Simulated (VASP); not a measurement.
All values below come from LDA (Ceperley-Alder, Perdew-Zunger), VASP's LDA PAW potentials (set 64) (plane waves; VASP).

A VASP calculation is set up with these files.

INCAR:
```
! general
SYSTEM  = Al3Sc
PREC    = Accurate
ENCUT   = 400
LREAL   = .False.
LASPH   = .True.
ICHARG  = 11

! electronic loop
EDIFF   = 1E-7
NELM    = 100
ALGO    = Normal
LMAXMIX = 4

! smearing
ISMEAR  = 0
SIGMA   = 0.05

! output
LWAVE   = .False.
LCHARG  = .False.
LORBIT  = 11
```

File POSCAR:
```
Al3Sc
1
    4.0344228513     0.0000000000    -0.0000000000
    0.0000000000     4.0344228513     0.0000000000
    0.0000000000     0.0000000000     4.0344228513
Sc Al
1 3
Direct
  0.0000000000   0.0000000000   0.0000000000
  0.0000000000   0.5000000000   0.5000000000
  0.5000000000   0.0000000000   0.5000000000
  0.5000000000   0.5000000000   0.0000000000
```

### KPOINTS
```
k-points along high-symmetry lines
15
Line-mode
Reciprocal
  0.000000   0.000000   0.000000 ! GAMMA
  0.000000   0.500000   0.000000 ! X

  0.000000   0.500000   0.000000 ! X
  0.500000   0.500000   0.000000 ! M

  0.500000   0.500000   0.000000 ! M
  0.000000   0.000000   0.000000 ! GAMMA

  0.000000   0.000000   0.000000 ! GAMMA
  0.500000   0.500000   0.500000 ! R

  0.500000   0.500000   0.500000 ! R
  0.000000   0.500000   0.000000 ! X

  0.500000   0.500000   0.500000 ! R
  0.500000   0.500000   0.000000 ! M
```

POTCAR, in this order: Sc_sv Al (LDA.64 set). Program: vasp_std. Read from the step before: CHGCAR.

The run wrote:

File OUTCAR:
```
 ion  position               nearest neighbor table
   1  0.000  0.000  0.000-   2 2.85   3 2.85   4 2.85   2 2.85   3 2.85   2 2.85   4 2.85   2 2.85
                             3 2.85   4 2.85   3 2.85   4 2.85
   2  0.000  0.500  0.500-   1 2.85   3 2.85   4 2.85   1 2.85   4 2.85   1 2.85   3 2.85   1 2.85
                             3 2.85   4 2.85   4 2.85   3 2.85
   3  0.500  0.000  0.500-   1 2.85   2 2.85   4 2.85   1 2.85   4 2.85   2 2.85   4 2.85   4 2.85
                             1 2.85   2 2.85   1 2.85   2 2.85
   4  0.500  0.500  0.000-   1 2.85   2 2.85   3 2.85   2 2.85   3 2.85   1 2.85   3 2.85   3 2.85
                             1 2.85   2 2.85   2 2.85   1 2.85
  LATTYP: Found a simple cubic cell.
 ALAT       =     4.0344228513
 Subroutine PRICEL returns:
 Original cell was already a primitive cell.
 Subroutine GETGRP returns: Found 48 space group operations
The static configuration has the point symmetry O_h .
The dynamic configuration has the point symmetry O_h .
 Subroutine INISYM returns: Found 48 space group operations
   k-points           NKPTS =     90   k-points in BZ     NKDIM =     90   number of bands    NBANDS=     14
   number of dos      NEDOS =    301   number of ions     NIONS =      4
   total plane-waves  NPLWV =  21952
   dimension x,y,z NGX =    28 NGY =   28 NGZ =   28
   dimension x,y,z NGXF=    56 NGYF=   56 NGZF=   56
   ions per type =               1   3
   PREC   = accura    normal or accurate (medium, high low for compatibility)
   ISTART =      0    job   : 0-new  1-cont  2-samecut
   ICHARG =     11    charge: 1-file 2-atom 10-const
   ISPIN  =      1    spin polarized calculation?
   LNONCOLLINEAR =      F non collinear calculations
   LSORBIT =      F    spin-orbit coupling
   INIWAV =      1    electr: 0-lowe 1-rand  2-diag
   ENCUT  =  400.0 eV  29.40 Ry    5.42 a.u.   6.58  6.58  6.58*2*pi/ulx,y,z
   NELM   =    100;   NELMIN=  2; NELMDL= -5     # of ELM steps
   EDIFF  = 0.1E-06   stopping-criterion for ELM
   LREAL  =      F    real-space projection
   NLSPLINE    = F    spline interpolate recip. space projectors
   LMAXMIX     =    4 max onsite mixed and CHGCAR
   VOSKOWN=      0    Vosko Wilk Nusair interpolation
   EDIFFG = 0.1E-05   stopping-criterion for IOM
   NSW    =      0    number of steps for IOM
   NBLOCK =      1;   KBLOCK =      1    inner block; outer block
...
```

### OSZICAR
```
       N       E                     dE             d eps       ncg     rms          rms(c)
DAV:   1     0.101597276482E+03    0.10160E+03   -0.74224E+03  2552   0.108E+03
DAV:   2    -0.145203905430E+02   -0.11612E+03   -0.11415E+03  2680   0.344E+02
DAV:   3    -0.213881437556E+02   -0.68678E+01   -0.65164E+01  3998   0.676E+01
DAV:   4    -0.215133297402E+02   -0.12519E+00   -0.12173E+00  3514   0.910E+00
DAV:   5    -0.215157886328E+02   -0.24589E-02   -0.24560E-02  3542   0.126E+00
DAV:   6    -0.215158456118E+02   -0.56979E-04   -0.56969E-04  3618   0.239E-01
DAV:   7    -0.215158467137E+02   -0.11019E-05   -0.11018E-05  3576   0.258E-02
DAV:   8    -0.215158467347E+02   -0.21024E-07   -0.21185E-07  2500   0.388E-03
   1 F= -.21515847E+02 E0= -.21515247E+02  d E =-.120018E-02
```

### OUTCAR
```
 val. band max:        7.2091627435   @ k =   0.5000   0.5000   0.1071

 cond. band min:       7.2357451939   @ k =   0.3214   0.3214   0.0000



 k-point     1 :       0.0000    0.0000    0.0000
  band No.  band energies     occupation
      1     -40.8214      2.00000
      2     -19.8884      2.00000
      3     -19.8884      2.00000
      4     -19.8884      2.00000
      5      -2.7782      2.00000
      6       4.7340      2.00000
      7       4.7340      2.00000
      8       5.6217      2.00000
      9       5.6217      2.00000
     10       5.6217      2.00000
     11       8.7045      0.00000
     12       8.7117      0.00000
     13       8.7117      0.00000
     14       8.7117      0.00000

 k-point     2 :       0.0000    0.0357    0.0000
  band No.  band energies     occupation
      1     -40.8214      2.00000
      2     -19.8889      2.00000
      3     -19.8883      2.00000
      4     -19.8883      2.00000
      5      -2.7661      2.00000
      6       4.5940      2.00000
      7       4.7434      2.00000
      8       5.6225      2.00000
      9       5.6225      2.00000
     10       5.7255      2.00000
     11       8.7050      0.00000
     12       8.7050      0.00000
     13       8.7156      0.00000
     14       8.7596      0.00000

 k-point     3 :       0.0000    0.0714    0.0000
  band No.  band energies     occupation
      1     -40.8213      2.00000
      2     -19.8904      2.00000
      3     -19.8882      2.00000
      4     -19.8882      2.00000
      5      -2.7296      2.00000
      6       4.2815      2.00000
      7       4.7713      2.00000
      8       5.6247      2.00000
      9       5.6247      2.00000
     10       5.9352      2.00000
     11       8.6860      0.00000
     12       8.6860      0.00000
     13       8.7273      0.00000
     14       8.9169      0.00000

 k-point     4 :       0.0000    0.1071    0.0000
  band No.  band energies     occupation
      1     -40.8212      2.00000
...
```

The density is held fixed in this step, so its total energy and stress have no physical meaning.

The compound is Al3Sc in the L1_2 structure. It was relaxed first. It is a metal: the "val. band max" and "cond. band min" lines give only the sampled levels just below and above the Fermi level, and the small distance between them is no band gap.
